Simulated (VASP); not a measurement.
```xyz
2
Lattice="0.0000 3.0100 3.0100 3.0100 0.0000 3.0100 3.0100 3.0100 0.0000" Properties=species:S:1:pos:R:3 pbc="T T T"
Sr     0.0000     0.0000     0.0000
S      3.0100     3.0100     3.0100
```

All values below come from PBE GGA with D4 dispersion, VASP's PBE PAW potentials (set 64) (plane waves; VASP 6.6.1). Numerical set-up: 400 eV cut-off, 7×7×7 Γ-centred mesh, Gaussian smearing of 0.050 eV, potentials Sr_sv S.

### Question
Predict the energy per atom (σ→0).

### Answer

```
Item                           Result
---------------------  --------------
energy per atom (σ→0)  -5.246 eV/atom
```

The compound is SrS in the rock salt structure. The cell was not relaxed at this level. The run is one of a series of settings (IVDW = 13 against the base run), some of them coarse on purpose.
